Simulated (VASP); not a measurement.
## A VASP study of Fe2B (SCAN): structure first, properties next

What structure does Fe2B take at this level, and what are its properties? The steps: magnetic order: ferromagnetic, magnetic order: antiferromagnetic within the cell, magnetic order: antiferromagnetic, q = (0, 0, 1/2), magnetic order: antiferromagnetic, q = (1/2, 1/2, 1/2), magnetic order: antiferromagnetic, q = (1/2, 0, 0), the orders side by side, full relaxation (SCAN), second relaxation, density, ELF and potential (SCAN), bands along the symmetry lines (SCAN), density of states (SCAN), volume scan with SCAN, fit for SCAN, zone-centre phonons (SCAN) and relaxing the atoms (SCAN), changed input. The start is a cell from a database of measured crystal structures.

Method: SCAN, spin-polarised from a ferromagnetic start; plane waves and PAW (Fe, B), in the first sound run; inputs show where later runs differ, in VASP 6.6.1.

## 1. Starting point

The structure is tetragonal, space group I4/mcm (No. 140). The conventional cell has a = 5.109 Å, b = 5.109 Å, c = 4.249 Å, α = 90.00°, β = 90.00°, γ = 90.00°. Nearest to Fe lie 4 B at 2.18 Å and 1 Fe at 2.40 Å. Nearest to B lie 2 B at 2.12 Å and 8 Fe at 2.18 Å. Farther neighbours are not listed.

Structure file:

```
Fe B
1.0
    -2.55450    2.55450    2.12450
     2.55450   -2.55450    2.12450
     2.55450    2.55450   -2.12450
Fe B
4 2
Direct
  0.66610 0.16610 0.83220
  0.16610 0.33390 0.50000
  0.33390 0.83390 0.16780
  0.83390 0.66610 0.50000
  0.25000 0.25000 0.00000
  0.75000 0.75000 0.00000
```

## 2. Magnetic order: ferromagnetic

The properties of a magnet depend on its order, so a few collinear patterns are compared first on the cell as listed, beginning with all moments parallel. SCAN adds the kinetic-energy density; it is numerically more delicate than r2SCAN.

Input file INCAR:

```
SYSTEM = Fe2B
PREC = Accurate
ENCUT = 420
EDIFF = 1E-06
NELM = 100
ISMEAR = 1
SIGMA = 0.2
LREAL = .FALSE.
ALGO = Normal
METAGGA = SCAN
LASPH = .TRUE.
NBANDS = 35
ISPIN = 2
MAGMOM = 3 3 3 3 0 0
LMAXMIX = 4
LORBIT = 11
LWAVE = .FALSE.
LCHARG = .FALSE.
KPAR = 8
ISIF = 2
```

Input file POSCAR:

```
Fe2B
1.0
   -2.5545000000      2.5545000000      2.1245000000
    2.5545000000     -2.5545000000      2.1245000000
    2.5545000000      2.5545000000     -2.1245000000
Fe B
4 2
Direct
    0.6661000000      0.1661000000      0.8322000000
    0.1661000000      0.3339000000      0.5000000000
    0.3339000000      0.8339000000      0.1678000000
    0.8339000000      0.6661000000      0.5000000000
    0.2500000000      0.2500000000      0.0000000000
    0.7500000000      0.7500000000      0.0000000000
```

Input file KPOINTS:

```
Automatic mesh
0
Gamma
7 7 7
0 0 0
```

PAW data sets: Fe and B (PBE family, release 64).

Command:

```bash
$ mpirun -np 8 vasp_std
```

Log:

```text
[banner, memory and clock lines left out]
running    8 mpi-ranks, on    1 nodes
 distrk:  each k-point on    1 cores,    8 groups
 distr:  one band on    1 cores,    1 groups

 POSCAR found type information on POSCAR FeB
 POSCAR found :  2 types and       6 ions
|                                                                             |
|           W    W    AA    RRRRR   N    N  II  N    N   GGGG   !!!           |
|           W    W   A  A   R    R  NN   N  II  NN   N  G    G  !!!           |
|           W    W  A    A  R    R  N N  N  II  N N  N  G       !!!           |
|           W WW W  AAAAAA  RRRRR   N  N N  II  N  N N  G  GGG   !            |
|           WW  WW  A    A  R   R   N   NN  II  N   NN  G    G                |
|           W    W  A    A  R    R  N    N  II  N    N   GGGG   !!!           |
|                                                                             |
|     For optimal performance we recommend to set                             |
|       NCORE = 2 up to number-of-cores-per-socket                            |
|     NCORE specifies how many cores store one orbital (NPAR=cpu/NCORE).      |
|     This setting can greatly improve the performance of VASP for DFT.       |
|     The default, NCORE=1 might be grossly inefficient on modern             |
|     multi-core architectures or massively parallel machines. Do your        |
|     Unfortunately you need to use the default for GW and RPA                |
|     calculations (for HF NCORE is supported but not extensively tested      |
|     yet).                                                                   |
|                                                                             |

|                                                                             |
|               ----> ADVICE to this user running VASP <----                  |
|                                                                             |
|     You enforced a specific xc type in the INCAR file but a different       |
|     [... a line on the potential file left out ...]
|     I HOPE YOU KNOW WHAT YOU ARE DOING!                                     |
|                                                                             |

 LDA part: xc-table for (None), standard interpolation
 POSCAR, INCAR and KPOINTS ok, starting setup
 FFT: planning ... GRIDC
 FFT: planning ... GRID_SOFT
 FFT: planning ... GRID
 WAVECAR not read
 entering main loop
       N       E                     dE             d eps       ncg     rms          rms(c)
DAV:   1     0.217828545363E+03    0.21783E+03   -0.14062E+04  5600   0.119E+03
DAV:   2    -0.805396289301E+02   -0.29837E+03   -0.27419E+03  5618   0.294E+02
DAV:   3    -0.100910152879E+03   -0.20371E+02   -0.18845E+02  6226   0.974E+01
DAV:   4    -0.101385495146E+03   -0.47534E+00   -0.47056E+00  6890   0.153E+01
DAV:   5    -0.101391461740E+03   -0.59666E-02   -0.59627E-02  6519   0.147E+00    0.355E+01
DAV:   6    -0.934256288435E+02    0.79658E+01   -0.65600E+01  7037   0.123E+02    0.239E+01
DAV:   7    -0.887222202898E+02    0.47034E+01   -0.15217E+01  6552   0.587E+01    0.123E+01
DAV:   8    -0.889911717467E+02   -0.26895E+00   -0.98630E-01  5794   0.682E+00    0.440E+00
DAV:   9    -0.889995329164E+02   -0.83612E-02   -0.20580E-01  6506   0.392E+00    0.176E+00
DAV:  10    -0.890242695147E+02   -0.24737E-01   -0.95741E-02  6373   0.208E+00    0.640E-01
DAV:  11    -0.890308536688E+02   -0.65842E-02   -0.16681E-02  6084   0.853E-01    0.233E-01
DAV:  12    -0.890325497599E+02   -0.16961E-02   -0.37035E-03  6788   0.403E-01    0.111E-01
DAV:  13    -0.890321462790E+02    0.40348E-03   -0.11037E-03  6314   0.257E-01    0.666E-02
DAV:  14    -0.890321854231E+02   -0.39144E-04   -0.24028E-04  6483   0.116E-01    0.209E-02
DAV:  15    -0.890321767805E+02    0.86426E-05   -0.32402E-05  6094   0.401E-02    0.138E-02
DAV:  16    -0.890321473192E+02    0.29461E-04   -0.64792E-06  6389   0.216E-02    0.640E-03
DAV:  17    -0.890321342635E+02    0.13056E-04   -0.35309E-06  5120   0.123E-02    0.360E-03
DAV:  18    -0.890321444980E+02   -0.10235E-04   -0.55715E-07  3128   0.628E-03    0.177E-03
DAV:  19    -0.890321476866E+02   -0.31886E-05   -0.15315E-07  2986   0.331E-03    0.119E-03
DAV:  20    -0.890321510177E+02   -0.33310E-05   -0.52968E-08  2953   0.174E-03    0.687E-04
DAV:  21    -0.890321526176E+02   -0.15999E-05   -0.18554E-08  2953   0.107E-03    0.168E-04
DAV:  22    -0.890321528705E+02   -0.25297E-06   -0.30795E-09  2935   0.475E-04
   1 F= -.89032153E+02 E0= -.89032745E+02  d E =0.177723E-02  mag=     9.3676
```

Wall time 1.9 min (8 MPI ranks of AMD EPYC 7R43, shared host); peak memory 1.6 GiB; 15 min of CPU time.

The logs omit lines about the potential files and the build; timing stands in the text.

From OUTCAR (step 2):

```text
ion  position               nearest neighbor table
   1  0.666  0.166  0.832-   5 2.18   6 2.18   5 2.18   6 2.18   3 2.40   3 2.45   3 2.45   2 2.69
                             4 2.69   4 2.69   2 2.69   4 2.72   2 2.72   2 2.72   4 2.72
   2  0.166  0.334  0.500-   6 2.18   5 2.18   5 2.18   6 2.18   4 2.40   4 2.45   4 2.45   3 2.69
                             1 2.69   3 2.69   1 2.69   3 2.72   1 2.72   1 2.72   3 2.72
   3  0.334  0.834  0.168-   5 2.18   6 2.18   5 2.18   6 2.18   1 2.40   1 2.45   1 2.45   2 2.69
                             4 2.69   4 2.69   2 2.69   4 2.72   2 2.72   2 2.72   4 2.72
   4  0.834  0.666  0.500-   5 2.18   6 2.18   6 2.18   5 2.18   2 2.40   2 2.45   2 2.45   1 2.69
                             1 2.69   3 2.69   3 2.69   3 2.72   1 2.72   1 2.72   3 2.72
   5  0.250  0.250  0.000-   6 2.12   6 2.12   1 2.18   2 2.18   3 2.18   4 2.18   2 2.18   4 2.18
                             1 2.18   3 2.18
   6  0.750  0.750  0.000-   5 2.12   5 2.12   1 2.18   3 2.18   4 2.18   3 2.18   4 2.18   1 2.18
                             2 2.18   2 2.18

  LATTYP: Found a body centered tetragonal cell.
 ALAT       =     5.1090000000
 C/A-ratio  =     0.8316696027

 Subroutine GETGRP returns: Found 16 space group operations
 (whereof  8 operations were pure point group operations)

The static configuration has the point symmetry C_4h.
 The point group associated with its full space group is D_4h.

 Found     40 irreducible k-points:

   k-points           NKPTS =     40   k-points in BZ     NKDIM =     40   number of bands    NBANDS=     35

   dimension x,y,z NGX =    28 NGY =   28 NGZ =   28
   dimension x,y,z NGXF=    56 NGYF=   56 NGZF=   56

   ENCUT  =  420.0 eV  30.87 Ry    5.56 a.u.   7.00  7.00  7.00*2*pi/ulx,y,z

   NELECT =      38.0000    total number of electrons

 k-points in reciprocal lattice and weights: Automatic mesh
   0.00000000  0.00000000  0.00000000       0.003
   0.14285714  0.00000000  0.00000000       0.023
   0.28571429  0.00000000  0.00000000       0.023
   0.42857143  0.00000000  0.00000000       0.023
   0.14285714  0.14285714  0.00000000       0.023
   0.28571429  0.14285714 -0.00000000       0.047
   0.42857143  0.14285714  0.00000000       0.047
  -0.42857143  0.14285714  0.00000000       0.047
  -0.28571429  0.14285714  0.00000000       0.047
[...]
-0.42857143  0.42857143  0.42857143       0.012
  -0.42857143 -0.42857143  0.42857143       0.006

 average (electrostatic) potential at core
       1 -47.6324       2 -47.6325       3 -47.6326       4 -47.6323       5 -27.1887
       6 -27.1887

 E-fermi :   7.0682

 spin component 1
 k-point     1 :       0.0000    0.0000    0.0000
  band No.  band energies     occupation
    ...
     18       4.5153      1.00000
     19       5.1181      1.00000
     20       5.1181      1.00000
     21       5.5010      1.00000
     22       6.5637      1.00105
     23       8.1058     -0.00000
     24       8.1059     -0.00000
     25       9.9017     -0.00000
     26       9.9018     -0.00000
     27      10.7200     -0.00000
    ...

 k-point     2 :       0.1429    0.0000    0.0000
  band No.  band energies     occupation
    ...
     18       4.7020      1.00000
     19       5.0991      1.00000
     20       5.1231      1.00000
     21       5.3945      1.00000
     22       6.4256      1.00003
     23       7.5710     -0.00109
     24       7.7055     -0.00003
     25       9.2153     -0.00000
     26       9.8192     -0.00000
     27      11.1327      0.00000
    ...

 k-point     3 :       0.2857    0.0000    0.0000
  band No.  band energies     occupation
    ...
     19       5.0498      1.00000
     20       5.1496      1.00000
     21       5.2221      1.00000
     22       5.8342      1.00000
     23       6.7316      1.01930
     24       7.5818     -0.00085
     25       7.8452     -0.00000
     26       9.4703     -0.00000
     27      11.8497      0.00000
     28      12.0489      0.00000
    ...

 k-point     4 :       0.4286    0.0000    0.0000
  band No.  band energies     occupation
    ...
     20       5.3118      1.00000
     21       5.3120      1.00000
     22       5.4254      1.00000
     23       6.0556      1.00000
     24       6.2413      1.00000
     25       8.2886     -0.00000
     26       8.9233     -0.00000
     27      12.6432      0.00000
     28      12.8674      0.00000
     29      13.0505      0.00000
    ...

 k-point     5 :       0.1429    0.1429    0.0000
  band No.  band energies     occupation
    ...
     19       5.0217      1.00000
     20       5.1093      1.00000
     21       5.1717      1.00000
     22       6.1569      1.00000
     23       6.5246      1.00041
     24       7.6881     -0.00005
     25       8.2033     -0.00000
     26       9.8127     -0.00000
     27      11.1612      0.00000
     28      12.0961      0.00000
    ...

 k-point     6 :       0.2857    0.1429   -0.0000
  band No.  band energies     occupation
    ...
     20       5.1234      1.00000
     21       5.4199      1.00000
     22       5.6531      1.00000
     23       5.9683      1.00000
     24       6.7183      1.01644
     25       7.9858     -0.00000
     26       9.7489     -0.00000
     27      11.6951      0.00000
     28      12.5724      0.00000
     29      13.0009      0.00000
    ...

  Total       -1.7620674     -1.7620674     -1.0861520      0.0000000     -0.0000000     -0.0000000
  in kB      -50.9101727    -50.9101727    -31.3814251      0.0000000     -0.0000000     -0.0000000
  external PRESSURE =     -44.4005902 kB  Pullay stress =       0.0000000 kB

  energy-cutoff  :      420.00
  volume of cell :       55.45
      direct lattice vectors                 reciprocal lattice vectors
    -2.554500000  2.554500000  2.124500000     0.000000000  0.195733020  0.235349494
     2.554500000 -2.554500000  2.124500000     0.195733020  0.000000000  0.235349494
     2.554500000  2.554500000 -2.124500000     0.195733020  0.195733020  0.000000000

 POSITION                                       TOTAL-FORCE (eV/Angst)
 -----------------------------------------------------------------------------------
      0.84860      3.40310      0.00000         0.125146      0.125146      0.000000
      1.70590      0.84860      0.00000        -0.125146      0.125146     -0.000000
      1.70590     -0.84860      2.12450        -0.125146     -0.125146     -0.000000
      0.84860      1.70590      2.12450         0.125146     -0.125146      0.000000
      0.00000      0.00000      1.06225         0.000000     -0.000000     -0.000000
      0.00000      0.00000      3.18675         0.000000      0.000000     -0.000000
 -----------------------------------------------------------------------------------
    total drift:                                0.000000      0.000000      0.000000

  FREE ENERGIE OF THE ION-ELECTRON SYSTEM (eV)
  ---------------------------------------------------
  free  energy   TOTEN  =       -89.0321528705 eV

  energy  without entropy=      -89.0339300958  energy(sigma->0) =      -89.03274528

 total charge
# of ion       s       p       d       tot
------------------------------------------
    1        0.472   0.681   6.278   7.430
    2        0.472   0.681   6.278   7.430
    3        0.472   0.681   6.278   7.430
    4        0.472   0.681   6.278   7.430
    5        0.682   1.122   0.000   1.804
    6        0.682   1.122   0.000   1.804
--------------------------------------------------
tot          3.251   4.966  25.112  33.329

 magnetization (x)
# of ion       s       p       d       tot
------------------------------------------
    1        0.007  -0.032   2.503   2.478
    2        0.007  -0.032   2.503   2.478
    3        0.007  -0.032   2.503   2.478
    4        0.007  -0.032   2.503   2.478
    5       -0.060  -0.171   0.000  -0.231
    6       -0.060  -0.171   0.000  -0.231
--------------------------------------------------
tot         -0.092  -0.469  10.010   9.449

[... 6 further parts left out ...]
```

SCAN-type functionals tend to overstate the moments of itinerant magnets. The PAW data sets were made with PBE, which is usual practice but a small mismatch for other functionals. At this level the cell is under a tension of 4.4 GPa, so at these settings it is away from equilibrium.

This step gave:

| Property | Result |
| --- | --- |
| SCF cycles | 22 |
| electrons | 38 |
| bands | 35 |
| irreducible k-points | 40 |
| symmetry operations | 16 |
| free energy (TOTEN) | -89.0322 eV |
| energy at zero smearing | -89.0327 eV |
| Fermi energy | 7.068 eV |
| pressure | -4.440 GPa |
| moment of the cell, from the last line of the log | 9.368 μB |
| metallic | yes |

Spin moment in the PAW sphere by atom:

```csv
atom,spin moment in the PAW sphere (μB)
Fe1,2.48
Fe2,2.48
Fe3,2.48
Fe4,2.48
B5,-0.23
B6,-0.23
```

Force by atom:

```csv
atom,x (eV/Å),y (eV/Å),z (eV/Å),size
Fe1,0.125,0.125,0.000,0.177
Fe2,-0.125,0.125,0.000,0.177
Fe3,-0.125,-0.125,0.000,0.177
Fe4,0.125,-0.125,0.000,0.177
B5,0.000,0.000,0.000,0.000
B6,0.000,0.000,0.000,0.000
```

The run ends ferromagnetic with a largest moment of 2.48 μB, and the mesh shows no gap.

(Part 1 of 10 ends here.)

[Lines on the potential files, build, host, timing and source positions are cut from VASP's logs without a mark.]

[Logs are printed without paths, hosts, clocks, repeated set-up lines and the standing remarks that a program may print on its own settings, such as how far it seeks lower states.]

[Hosts, paths, dates, database ids (printed as entryN), source tags and the programs' standing remarks are cut or masked in the printed files.]

[A measured line is paired with the nearest computed mode of its activity, which favours agreement.]

[In band tables of VASP the shares of atoms and orbitals are scaled to a sum of 1 inside the atoms' spheres.]
